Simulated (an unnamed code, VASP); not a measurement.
# Al: VASP beside the unnamed code, part 2 of 2

Aim: how closely do two programs agree when they are given the same cell, functional and k mesh? Of the first pair: The structure shown is the start of the unnamed-code relaxation below; VASP solves that cell, so the two are compared at the walk's first step.

VASP 6.6.1 and the unnamed code.

So far: Starting point; the unnamed code: relaxation, LDA; VASP: single point, LDA, start cell, pair 1.

## 3. VASP: single point, LDA, start cell, pair 1 (continued)

Level of this step: LDA; plane waves and PAW (Al) (VASP).

Numbers of over 12 decimals in the logs are rounded to 6 here.

OUTCAR, selected parts (step 3):

```text
ion  position               nearest neighbor table
   1  0.000  0.000  0.152-   2 2.84   2 2.84   2 2.84
   2  0.333  0.667  0.208-   1 2.84   1 2.84   1 2.84   3 2.84   3 2.84   3 2.84
   3  0.667  0.333  0.263-   4 2.84   2 2.84   4 2.84   2 2.84   4 2.84   2 2.84
   4  0.000  0.000  0.318-   5 2.84   5 2.84   5 2.84   3 2.84   3 2.84   3 2.84
   5  0.333  0.667  0.374-   4 2.84   4 2.84   4 2.84

  LATTYP: Found a hexagonal cell.
 ALAT       =     2.7670500000
 C/A-ratio  =    15.3448629407

 Subroutine GETGRP returns: Found 12 space group operations
 (whereof  6 operations were pure point group operations)

The static configuration has the point symmetry C_3v.
 The point group associated with its full space group is D_3d.

 Found     37 irreducible k-points:

   k-points           NKPTS =     37   k-points in BZ     NKDIM =     37   number of bands    NBANDS=     13

   dimension x,y,z NGX =    18 NGY =   18 NGZ =  280
   dimension x,y,z NGXF=    36 NGYF=   36 NGZF=  560

   ENCUT  =  400.0 eV  29.40 Ry    5.42 a.u.   4.51  4.51 69.24*2*pi/ulx,y,z

   NELECT =      15.0000    total number of electrons

 k-points in reciprocal lattice and weights: Automatic mesh
   0.00000000  0.00000000  0.00000000       0.003
   0.05555556 -0.00000000  0.00000000       0.019
   0.11111111 -0.00000000  0.00000000       0.019
   0.16666667  0.00000000  0.00000000       0.019
   0.22222222  0.00000000  0.00000000       0.019
   0.27777778 -0.00000000  0.00000000       0.019
   0.33333333  0.00000000  0.00000000       0.019
   0.38888889 -0.00000000  0.00000000       0.019
   0.44444444  0.00000000  0.00000000       0.019
[...]
0.33333333  0.27777778  0.00000000       0.037
   0.33333333  0.33333333  0.00000000       0.006

 dipolmoment           0.000000      0.000000     -0.000000 electrons x Angstroem

 average (electrostatic) potential at core
       1 -79.3720       2 -79.3003       3 -79.2972       4 -79.3003       5 -79.3720

 E-fermi :  -0.7342

 k-point     1 :       0.0000    0.0000    0.0000
  band No.  band energies     occupation
    ...
      3     -10.1711      2.00000
      4      -8.6649      2.00000
      5      -6.8104      2.00000
      6      -4.6690      2.00000
      7      -2.3105      2.00000
      8       0.0717     -0.00000
      9       2.0587     -0.00000
     10       3.1678     -0.00000
     11       3.5013      0.00000
     12       3.7364      0.00000
    ...

 k-point     2 :       0.0556   -0.0000    0.0000
  band No.  band energies     occupation
    ...
      3     -10.0927      2.00000
      4      -8.5870      2.00000
      5      -6.7327      2.00000
      6      -4.5948      2.00000
      7      -2.2364      2.00000
      8       0.1448     -0.00000
      9       2.1330     -0.00000
     10       3.2455     -0.00000
     11       3.5818      0.00000
     12       3.8165      0.00000
    ...

 k-point     3 :       0.1111   -0.0000    0.0000
  band No.  band energies     occupation
    ...
      3      -9.8577      2.00000
      4      -8.3538      2.00000
      5      -6.4999      2.00000
      6      -4.3723      2.00000
      7      -2.0150      2.00000
      8       0.3627     -0.00000
      9       2.3533     -0.00000
     10       3.4772      0.00000
     11       3.8229      0.00000
     12       4.0564      0.00000
    ...

  Total       -0.0747905     -0.0747905      0.2505489     -0.0000000      0.0000000      0.0000000
  in kB       -0.4256107     -0.4256107      1.4257992     -0.0000001      0.0000000      0.0000000
  external PRESSURE =       0.1915259 kB  Pullay stress =       0.0000000 kB

  energy-cutoff  :      400.00
  volume of cell :      281.54
      direct lattice vectors                 reciprocal lattice vectors
     2.767050000  0.000003000  0.000000000     0.361395484  0.208652220  0.000000000
    -1.383527000  2.396334000  0.000000000    -0.000000452  0.417303837  0.000000000
     0.000000000  0.000000000 42.460003000     0.000000000  0.000000000  0.023551576

 POSITION                                       TOTAL-FORCE (eV/Angst)
 -----------------------------------------------------------------------------------
      0.00000      0.00000      6.46057         0.000000     -0.000000     -0.061006
     -0.00000      1.59756      8.81214         0.000000     -0.000000      0.066767
      1.38352      0.79878     11.16499        -0.000000      0.000000     -0.000000
      0.00000      0.00000     13.51784         0.000000      0.000000     -0.066767
     -0.00000      1.59756     15.86941        -0.000000      0.000000      0.061006
 -----------------------------------------------------------------------------------
    total drift:                               -0.000037      0.000000      0.000094

  FREE ENERGIE OF THE ION-ELECTRON SYSTEM (eV)
  ---------------------------------------------------
  free  energy   TOTEN  =       -20.1331118193 eV

  energy  without entropy=      -20.1306979981  energy(sigma->0) =      -20.13230721

 vacuum level on the upper side and lower side of the slab         3.526         3.526

 total charge
# of ion       s       p       d       tot
------------------------------------------
    1        0.459   0.340   0.000   0.798
    2        0.443   0.367   0.000   0.810
    3        0.443   0.365   0.000   0.808
    4        0.443   0.367   0.000   0.810
    5        0.459   0.340   0.000   0.798
--------------------------------------------------
tot          2.246   1.778   0.000   4.024

[... 3 further parts left out ...]
```

The run ends at a pressure of 0.02 GPa, with forces up to 0.067 eV/Å.

## 4. Side by side

Known differences besides the potentials themselves: the two LDA forms differ slightly; the unnamed code cuts the interaction across the vacuum, VASP repeats the sheet with a dipole correction (LDIPOL); the cutoff is 420 eV in the unnamed code and 400 eV in VASP; VASP's log shows a relativistic correction to its local exchange, the unnamed code's none. Total energies have different zeros and are not compared.

Forces (eV/Å; atoms numbered as in POSCAR):

```csv
atom,"unnamed code x, y, z","VASP x, y, z"
Al1,"0.000, 0.000, -0.057","0.000, 0.000, -0.061"
Al2,"0.000, 0.000, 0.067","0.000, 0.000, 0.067"
Al3,"0.000, 0.000, 0.000","0.000, 0.000, 0.000"
Al4,"0.000, 0.000, -0.067","0.000, 0.000, -0.067"
Al5,"0.000, 0.000, 0.057","0.000, 0.000, 0.061"
```

The forces differ by 1.3 meV/Å r.m.s., which is 3.9 % of the r.m.s. force of 0.033 eV/Å (both taken over all components). Where the cell holds vacuum, a pressure given here is an average over it and none of the material.

## 5. The unnamed code: relaxation, LDA

This run makes the geometry at which the two programs are then compared.

The structure compared here is the end of the unnamed-code relaxation.

This is the run of step 2 again, met here at its other cell.

## 6. VASP: single point, LDA, relaxed cell, pair 2

The same cell, functional (in two slightly different forms), mesh and smearing now go to VASP, with its own data sets.

Input file INCAR:

```
SYSTEM = Al
PREC = Accurate
ENCUT = 400
EDIFF = 1E-06
NELM = 120
ISMEAR = 1
SIGMA = 0.2
LREAL = .FALSE.
ALGO = Normal
GGA = CA
NBANDS = 13
LORBIT = 11
LWAVE = .FALSE.
LCHARG = .FALSE.
ISIF = 2
LDIPOL = .TRUE.
IDIPOL = 3
DIPOL = 0.5 0.5 0.263
LVHAR = .TRUE.
LASPH = .TRUE.
GGA_COMPAT = .FALSE.
NELMDL = -8
KPAR = 2
```

Input file POSCAR:

```
Al
1.0
    2.7621451829      0.0000027912      0.0000000000
   -1.3810750087      2.3920865017      0.0000000000
    0.0000000000      0.0000000000     42.4600031270
Al
5
Direct
    0.0000000000      0.0000000000      0.1516320482
    0.3333333333      0.6666666667      0.2075555324
    0.6666666667      0.3333333333      0.2629531130
    0.0000000000      0.0000000000      0.3183506936
    0.3333333333      0.6666666667      0.3742741778
```

Input file KPOINTS:

```
Automatic mesh
0
Gamma
18 18 1
0 0 0
```

The projector-augmented-wave data sets are Al (LDA family, release 64).

Command:

```
mpirun -np 2 vasp_std
```

Output:

```text
[... set-up lines as in an earlier step ...]
 entering main loop
       N       E                     dE             d eps       ncg     rms          rms(c)
DAV:   1     0.480601053521E+02    0.48060E+02   -0.40515E+03   970   0.624E+02
DAV:   2    -0.185141529787E+02   -0.66574E+02   -0.59936E+02  1393   0.125E+02
DAV:   3    -0.208275422185E+02   -0.23134E+01   -0.22684E+01  1262   0.253E+01
DAV:   4    -0.209042082546E+02   -0.76666E-01   -0.76555E-01  1376   0.604E+00
[...]
DAV:  24    -0.201345981540E+02   -0.81138E-05   -0.36785E-07   839   0.166E-03    0.687E-04
DAV:  25    -0.201346001630E+02   -0.20091E-05   -0.55737E-08   817   0.779E-04    0.194E-04
DAV:  26    -0.201346008212E+02   -0.65814E-06   -0.13152E-08   756   0.497E-04
   1 F= -.20134601E+02 E0= -.20134607E+02  d E =0.194730E-04
```

Parts of OUTCAR (step 6):

```text
  Total        0.0488969      0.0488969      0.0210608      0.0000000      0.0000000     -0.0000000
  in kB        0.2792467      0.2792467      0.1202769      0.0000000      0.0000000     -0.0000000
  external PRESSURE =       0.2262568 kB  Pullay stress =       0.0000000 kB

 POSITION                                       TOTAL-FORCE (eV/Angst)
 -----------------------------------------------------------------------------------
      0.00000      0.00000      6.43830         0.000000     -0.000000     -0.003061
     -0.00000      1.59473      8.81281         0.000000      0.000000     -0.000421
      1.38107      0.79736     11.16499         0.000000     -0.000000     -0.000000
      0.00000      0.00000     13.51717        -0.000000     -0.000000      0.000421
     -0.00000      1.59473     15.89168        -0.000000      0.000000      0.003061
 -----------------------------------------------------------------------------------
    total drift:                               -0.000000      0.000000      0.000026

  FREE ENERGIE OF THE ION-ELECTRON SYSTEM (eV)
  ---------------------------------------------------
  free  energy   TOTEN  =       -20.1346008212 eV

  energy  without entropy=      -20.1346202942  energy(sigma->0) =      -20.13460731

[... 1 part as in an earlier step ...]

[... 2 further parts left out ...]
[key lines of the parts left out:]
E-fermi :  -0.7090
```

The run ends at a pressure of 0.02 GPa, with forces up to 0.0031 eV/Å.

## 7. Differences

The largest component of a force difference here is 3 meV/Å. Where the cell holds vacuum, a pressure given here is an average over it and none of the material.

## 8. What came out

| Item | Value |
| --- | --- |
| r.m.s. force difference (single point, LDA, start cell, pair 1) | 1.3 meV/Å |
| r.m.s. force difference (single point, LDA, relaxed cell, pair 2) | 1.1 meV/Å |

In words: The r.m.s. force difference is 1.3 meV/Å (single point, LDA, start cell, pair 1), within the 12 meV/Å picked in this series as the mark of a large difference. How closely two codes agree says nothing of how well the functional describes the real material.

[Lines on the potential files, build, host, timing and source positions are cut from VASP's logs without a mark.]

[Logs are printed without paths, hosts, clocks, repeated set-up lines and the standing remarks that a program may print on its own settings, such as how far it seeks lower states.]

[Hosts, paths, dates, database ids (printed as entryN), source tags and the programs' standing remarks are cut or masked in the printed files.]

[VASP runs that did not converge can be left out without a line of their own.]
